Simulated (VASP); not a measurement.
Calculation: PBEsol GGA, VASP's PBE PAW potentials (set 64) (plane waves; VASP).

VASP input:

File KPOINTS:
```
Automatic
0
G
  8 8 8
0 0 0
```

**INCAR**
```
ALGO=Normal
EDIFF=1E-6
EDIFFG=-0.02
ENCUT=500
GGA=PS
IBRION=2
ISIF=3
ISMEAR=0
LASPH=.TRUE.
LCHARG=.FALSE.
LMAXMIX=4
LREAL=.FALSE.
LWAVE=.FALSE.
NELM=100
NSW=40
PREC=Accurate
PSTRESS=200
SIGMA=0.05
SYSTEM=ZnSe
```

POSCAR:
```
ZnSe
1.0
  0.0000000000   2.7124536984   2.7124536984
  2.7124536984   0.0000000000   2.7124536984
  2.7124536984   2.7124536984   0.0000000000
Zn Se
1 1
Cartesian
  0.0000000000   0.0000000000   0.0000000000
  1.3562268492   1.3562268492   1.3562268492
```

POTCAR, in this order: Zn Se (PBE.64 set). Program: vasp_std.

Energy and stress use the plane-wave basis of the starting cell.

**Question.** Estimate the energy per atom (σ→0), volume per atom, band gap (on the k-mesh).

**Answer.** 
```yaml
energy per atom (σ→0): -3.179 eV/atom
band gap (on the k-mesh): 2.07 eV
volume_per_atom: 18.44 Å³/atom
```

File OSZICAR:
```
...
       N       E                     dE             d eps       ncg     rms          rms(c)
DAV:   1    -0.635859654885E+01    0.75211E-02   -0.75038E-03   914   0.219E+00    0.176E-01
DAV:   2    -0.635806429581E+01    0.53225E-03   -0.19485E-03   889   0.154E+00    0.677E-02
DAV:   3    -0.635800120945E+01    0.63086E-04   -0.65914E-05   894   0.132E-01    0.331E-02
DAV:   4    -0.635798348936E+01    0.17720E-04   -0.18255E-05   869   0.575E-02    0.117E-02
DAV:   5    -0.635798214385E+01    0.13455E-05   -0.20416E-06   604   0.353E-02    0.214E-03
DAV:   6    -0.635798220970E+01   -0.65849E-07   -0.15233E-06   483   0.185E-02
   4 F= -.17543563E+01 E0= -.17543563E+01  d E =-.102036E+00
```

The structure was generated: ZnSe was put into the zinc blende type (F-43m), its phase at ambient pressure. At 20 GPa the stable phase is rock salt, so the zinc blende results here are for a metastable crystal. This run relaxes it under an external pressure of 20 GPa. F and E0 in the last line of OSZICAR include the pressure–volume term; the energy per atom in the answer doesn't. Symmetry was kept, so distortions that lower it aren't found.
